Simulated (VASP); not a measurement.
These are PBEsol GGA, VASP's PBE PAW potentials (set 64) (plane waves; VASP 6.6.1) values and carry that method's errors.

A VASP calculation is set up with these files.

**KPOINTS**
```
Automatic mesh
0
Gamma
7 5 1
0 0 0
```

POSCAR:
```
AlNi3
1
    3.4878200000     0.0000000000     0.0000000000
    0.0000000000     4.9325220000     0.0000000000
    0.0000000000     0.0000000000     9.2279110000
Al Ni
3 9
Direct
  0.0000000000   0.6250000000   0.2975220000
  0.0000000000   0.1250000000   0.5674850000
  0.0000000000   0.6250000000   0.8374500000
  0.5000000000   0.3750000000   0.1625500000
  0.0000000000   0.1250000000   0.2975220000
  0.5000000000   0.8750000000   0.1625500000
  0.5000000000   0.8750000000   0.4325040000
  0.0000000000   0.6250000000   0.5674850000
  0.5000000000   0.3750000000   0.4325040000
  0.5000000000   0.3750000000   0.7024670000
  0.0000000000   0.1250000000   0.8374500000
  0.5000000000   0.8750000000   0.7024670000
```

### INCAR
```
# general
SYSTEM =AlNi3
PREC   =Accurate
ENCUT  =300
LREAL  =.FALSE.
LASPH  =.TRUE.

# electronic loop
EDIFF  =1E-6
NELM   =100
ALGO   =Normal
LMAXMIX=4

# smearing
ISMEAR =0
SIGMA  =0.136

# functional
GGA    =PS

# spin
ISPIN  =2

# ions
ISIF   =2

# output
LWAVE  =.FALSE.
LCHARG =.FALSE.
LORBIT =11

# other
LDIPOL =.TRUE.
IDIPOL =3
DIPOL  =0.5 0.5 0.5
```

POTCAR, in this order: Al Ni (PBE.64 set). Program: vasp_std. The INCAR's line for the spin-polarised start is left out here.

Output

File OUTCAR:
```
 ion  position               nearest neighbor table
   1  0.000  0.625  0.298-   5 2.47   5 2.47   6 2.47   4 2.47   4 2.47   6 2.47   9 2.47   7 2.47
                             7 2.47   9 2.47   8 2.49
   2  0.000  0.125  0.567-   8 2.47   8 2.47   9 2.47   7 2.47   7 2.47   9 2.47  12 2.47  10 2.47
                            10 2.47  12 2.47   5 2.49  11 2.49
   3  0.000  0.625  0.837-  11 2.47  11 2.47  12 2.47  10 2.47  10 2.47  12 2.47   8 2.49
   4  0.500  0.375  0.163-   6 2.47   6 2.47   1 2.47   5 2.47   1 2.47   5 2.47   9 2.49
   5  0.000  0.125  0.298-   1 2.47   1 2.47   6 2.47   4 2.47   4 2.47   6 2.47   9 2.47   7 2.47
                             7 2.47   9 2.47   2 2.49
   6  0.500  0.875  0.163-   4 2.47   4 2.47   5 2.47   1 2.47   1 2.47   5 2.47   7 2.49
   7  0.500  0.875  0.433-   9 2.47   9 2.47   2 2.47   8 2.47   2 2.47   8 2.47   1 2.47   5 2.47
                             5 2.47   1 2.47   6 2.49  12 2.49
   8  0.000  0.625  0.567-   2 2.47   2 2.47   9 2.47   7 2.47   7 2.47   9 2.47  12 2.47  10 2.47
                            10 2.47  12 2.47   1 2.49   3 2.49
   9  0.500  0.375  0.433-   7 2.47   7 2.47   8 2.47   2 2.47   2 2.47   8 2.47   1 2.47   5 2.47
                             5 2.47   1 2.47   4 2.49  10 2.49
  10  0.500  0.375  0.702-  12 2.47  12 2.47   2 2.47   8 2.47   2 2.47   8 2.47   3 2.47   3 2.47
                            11 2.47  11 2.47   9 2.49
  11  0.000  0.125  0.837-   3 2.47   3 2.47  12 2.47  10 2.47  10 2.47  12 2.47   2 2.49
  12  0.500  0.875  0.702-  10 2.47  10 2.47   2 2.47   8 2.47   2 2.47   8 2.47  11 2.47   3 2.47
                             3 2.47  11 2.47   7 2.49
  LATTYP: Found a simple orthorhombic cell.
 ALAT       =     3.4878200000
 B/A-ratio  =     1.4142134629
 C/A-ratio  =     2.6457532212
...
```

### OSZICAR
```
       N       E                     dE             d eps       ncg     rms          rms(c)
DAV:   1     0.555347273353E+03    0.55535E+03   -0.29400E+04  3264   0.121E+03
DAV:   2    -0.423669767811E+02   -0.59771E+03   -0.56219E+03  3264   0.307E+02
DAV:   3    -0.949417131926E+02   -0.52575E+02   -0.49317E+02  3448   0.117E+02
DAV:   4    -0.961869412232E+02   -0.12452E+01   -0.12363E+01  3740   0.188E+01
DAV:   5    -0.962222563449E+02   -0.35315E-01   -0.35301E-01  4400   0.267E+00    0.642E+01
DAV:   6    -0.137063806429E+04   -0.12744E+04   -0.99695E+03  5784   0.920E+02    0.762E+02
DAV:   7    -0.101594253291E+04    0.35470E+03   -0.12600E+03  4144   0.207E+02    0.457E+02
DAV:   8    -0.124268702100E+03    0.89167E+03   -0.49054E+03  5672   0.164E+02    0.169E+02
DAV:   9    -0.112844421625E+03    0.11424E+02   -0.75703E+02  3572   0.153E+02    0.758E+01
DAV:  10    -0.101108280793E+03    0.11736E+02   -0.25763E+02  3744   0.144E+02    0.624E+01
DAV:  11    -0.785817172717E+02    0.22527E+02   -0.60043E+01  4096   0.819E+01    0.318E+01
DAV:  12    -0.733122246269E+02    0.52695E+01   -0.23962E+01  3924   0.642E+01    0.256E+01
DAV:  13    -0.736307301508E+02   -0.31851E+00   -0.11760E+01  4312   0.700E+01    0.312E+01
DAV:  14    -0.690506133064E+02    0.45801E+01   -0.13355E+01  3720   0.433E+01    0.114E+01
DAV:  15    -0.692101205854E+02   -0.15951E+00   -0.55346E+00  4088   0.454E+01    0.150E+01
DAV:  16    -0.692965821667E+02   -0.86462E-01   -0.65580E+00  4220   0.376E+01    0.140E+01
DAV:  17    -0.692111472134E+02    0.85435E-01   -0.58912E+00  3640   0.310E+01    0.106E+01
DAV:  18    -0.692403789588E+02   -0.29232E-01   -0.94878E-01  4696   0.147E+01    0.107E+01
DAV:  19    -0.687975495361E+02    0.44283E+00   -0.10870E+00  3740   0.155E+01    0.642E+00
DAV:  20    -0.685605166716E+02    0.23703E+00   -0.39410E-01  4128   0.118E+01    0.240E+00
DAV:  21    -0.685736756043E+02   -0.13159E-01   -0.13091E-01  3916   0.299E+00    0.201E+00
DAV:  22    -0.685689497738E+02    0.47258E-02   -0.16795E-02  4024   0.150E+00    0.173E+00
DAV:  23    -0.685758008982E+02   -0.68511E-02   -0.23118E-02  3772   0.166E+00    0.183E+00
DAV:  24    -0.685793148478E+02   -0.35139E-02   -0.77685E-03  4156   0.781E-01    0.167E+00
DAV:  25    -0.685772461025E+02    0.20687E-02   -0.62409E-03  3992   0.762E-01    0.134E+00
DAV:  26    -0.685692733114E+02    0.79728E-02   -0.22931E-02  4320   0.166E+00    0.807E-01
DAV:  27    -0.685728696818E+02   -0.35964E-02   -0.77358E-03  3916   0.880E-01    0.746E-01
DAV:  28    -0.685730898641E+02   -0.22018E-03   -0.11413E-03  3924   0.352E-01    0.743E-01
DAV:  29    -0.685725066529E+02    0.58321E-03   -0.86934E-04  4320   0.435E-01    0.610E-01
DAV:  30    -0.685722492344E+02    0.25742E-03   -0.17953E-03  4164   0.618E-01    0.509E-01
DAV:  31    -0.685725183902E+02   -0.26916E-03   -0.60151E-04  4808   0.196E-01    0.500E-01
DAV:  32    -0.685725282909E+02   -0.99007E-05   -0.21620E-04  3732   0.200E-01    0.440E-01
DAV:  33    -0.685724252430E+02    0.10305E-03   -0.10050E-04  5688   0.153E-01    0.387E-01
DAV:  34    -0.685723785417E+02    0.46701E-04   -0.29331E-05  4140   0.435E-02    0.350E-01
DAV:  35    -0.685723308879E+02    0.47654E-04   -0.14441E-05  3688   0.545E-02    0.309E-01
DAV:  36    -0.685723186519E+02    0.12236E-04   -0.88428E-06  3680   0.184E-02    0.288E-01
DAV:  37    -0.685723012833E+02    0.17369E-04   -0.65072E-06  2944   0.274E-02    0.253E-01
DAV:  38    -0.685722829680E+02    0.18315E-04   -0.84145E-06  3572   0.261E-02    0.225E-01
DAV:  39    -0.685722672721E+02    0.15696E-04   -0.14440E-05  3824   0.432E-02    0.184E-01
DAV:  40    -0.685722497060E+02    0.17566E-04   -0.11598E-05  3208   0.276E-02    0.130E-01
DAV:  41    -0.685722382849E+02    0.11421E-04   -0.12018E-05  3664   0.249E-02    0.885E-02
DAV:  42    -0.685722340955E+02    0.41894E-05   -0.62576E-06  3584   0.199E-02    0.595E-02
DAV:  43    -0.685722336802E+02    0.41528E-06   -0.26727E-06  2460   0.104E-02
   1 F= -.68572234E+02 E0= -.68518604E+02  d E =-.107259E+00  mag=     2.0666
```

**OUTCAR**
```
------------------------ aborting loop because EDIFF is reached ----------------------------------------
  FORCE on cell =-STRESS in cart. coord.  units (eV):
  Direction    XX          YY          ZZ          XY          YZ          ZX
  --------------------------------------------------------------------------------------
  Total       -4.8521494     -1.5329601     -8.8894909      0.0000000      0.0000000      0.0000000
  in kB      -48.9686639    -15.4708770    -89.7141573      0.0000000      0.0000000      0.0000000
  external PRESSURE =     -51.3845661 kB  Pullay stress =       0.0000000 kB
  volume of cell :      158.75
      direct lattice vectors                 reciprocal lattice vectors
     3.487820000  0.000000000  0.000000000     0.286712044  0.000000000  0.000000000
     0.000000000  4.932522000  0.000000000     0.000000000  0.202736045  0.000000000
     0.000000000  0.000000000  9.227911000     0.000000000  0.000000000  0.108366888
 POSITION                                       TOTAL-FORCE (eV/Angst)
 -----------------------------------------------------------------------------------
      0.00000      3.08283      2.74551         0.000000      0.000000     -0.299611
      0.00000      0.61657      5.23670         0.000000      0.000000      0.140787
      0.00000      3.08283      7.72791         0.000000      0.000000      0.226400
      1.74391      1.84970      1.50000         0.000000     -0.095391     -0.342424
      0.00000      0.61657      2.74551         0.000000      0.000000     -0.340239
      1.74391      4.31596      1.50000         0.000000      0.095391     -0.342424
      1.74391      4.31596      3.99111         0.000000     -0.085812     -0.114178
      0.00000      3.08283      5.23670         0.000000      0.000000      0.050167
      1.74391      1.84970      3.99111         0.000000      0.085812     -0.114178
      1.74391      1.84970      6.48230         0.000000      0.002443      0.535840
      0.00000      0.61657      7.72791         0.000000      0.000000      0.064021
      1.74391      4.31596      6.48230         0.000000     -0.002443      0.535840
 -----------------------------------------------------------------------------------
    total drift:                               -0.000000      0.000000     -1.020946
  FREE ENERGIE OF THE ION-ELECTRON SYSTEM (eV)
  ---------------------------------------------------
  free  energy   TOTEN  =       -68.5722336802 eV

  energy  without entropy=      -68.4649745485  energy(sigma->0) =      -68.51860411

 total charge

# of ion       s       p       d       tot
------------------------------------------
    1        0.412   0.412   0.000   0.825
    2        0.410   0.422   0.000   0.831
    3        0.436   0.342   0.000   0.778
    4        0.457   0.324   8.373   9.153
    5        0.507   0.518   8.365   9.391
    6        0.457   0.324   8.373   9.153
    7        0.517   0.563   8.400   9.480
    8        0.514   0.569   8.393   9.476
    9        0.517   0.563   8.400   9.480
   10        0.517   0.535   8.391   9.442
   11        0.462   0.360   8.387   9.209
   12        0.517   0.535   8.391   9.442
--------------------------------------------------
tot          5.723   5.466  75.472  86.661

 magnetization (x)

# of ion       s       p       d       tot
------------------------------------------
    1       -0.001  -0.010   0.000  -0.011
    2       -0.001  -0.006   0.000  -0.007
    3       -0.001  -0.007   0.000  -0.008
    4       -0.002  -0.003   0.346   0.341
    5       -0.003  -0.009   0.344   0.331
    6       -0.002  -0.003   0.346   0.341
    7       -0.003  -0.009   0.246   0.233
    8       -0.003  -0.009   0.213   0.201
    9       -0.003  -0.009   0.246   0.233
   10       -0.001  -0.007   0.161   0.152
   11       -0.002  -0.001   0.208   0.205
   12       -0.001  -0.007   0.161   0.152
--------------------------------------------------
tot         -0.024  -0.081   2.269   2.164
```
(Selected blocks of OUTCAR.)

At this cut-off the stress carries a Pulay error, which pulls relaxed volumes low. The vacuum is only 3 Å thick, so the sheet interacts with its periodic images; values per volume refer to the whole cell. VASP warned that the cell has no field-free region for the dipole correction, and the total drift along z is larger than the force on any atom. The forces are therefore unreliable, and the energy, stress and moments are not those of an isolated sheet. The run has a spin-polarised start.

The cell is a sheet with vacuum, built from a database entry that may be metastable or hypothetical.
